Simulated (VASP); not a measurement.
Data:

```xyz
5
Lattice="3.8292 0.0000 0.0000 0.0000 3.8292 0.0000 0.0000 0.0000 3.8292" Properties=species:S:1:pos:R:3 pbc="T T T"
Cr     1.9146     0.0000     1.9146
Cr     0.0000     1.9146     1.9146
Cr     1.9146     1.9146     0.0000
Ga     0.0000     0.0000     0.0000
N      1.9146     1.9146     1.9146
```

Method: PBEsol GGA, VASP's PBE PAW potentials (set 64) (plane waves; VASP). Numerical set-up: 400 eV cut-off, 7×7×7 Γ-centred mesh, Gaussian smearing of 0.14 eV, potentials Cr_pv Ga_d N.

At this cut-off the stress carries a Pulay error, which pulls relaxed volumes low. Energy and stress use the plane-wave basis of the starting cell. The run has a spin-polarised start. Other spin orders were not tried in this run.

Question: The ions, cell shape and volume are relaxed. Which structure does the run end with?

Answer: 
```xyz
5
Lattice="3.7681 0.0000 0.0000 0.0000 3.7681 0.0000 0.0000 0.0000 3.7681" Properties=species:S:1:pos:R:3 pbc="T T T"
Cr     1.8841     0.0000     1.8841
Cr     0.0000     1.8841     1.8841
Cr     1.8841     1.8841     0.0000
Ga     0.0000     0.0000     0.0000
N      1.8841     1.8841     1.8841
```
Space group Pm-3m (221), at a tolerance of 0.03 Å. The cell ends with 0.00 μB, on the sites 0.00 0.00 0.00 0.00 0.00 μB.

Question: How do energy and volume change from the first to the last step?

Answer: The energy (σ→0) changes by -21.2 meV/atom and the volume by -4.7 %, in 4 ionic steps.

```tsv
step	E(σ→0) (eV)	max force (eV/Å)	pressure (GPa)	volume (Å³)
1	-44.3760	0.000	-12.05	56.15
2	-44.1974	0.000	25.00	49.56
3	-44.4817	0.000	-0.30	53.55
4	-44.4818	0.000	0.02	53.50
```

The structure comes from a computed database's Cr3GaN entry (Pm-3m); how it stands against other phases isn't given here. This run relaxes it. Symmetry was kept, so distortions that lower it aren't found. The run is one of a series of settings (EDIFFG = -0.01, IBRION = 2, ISIF = 3, NSW = 50 against the base run), some of them coarse on purpose.
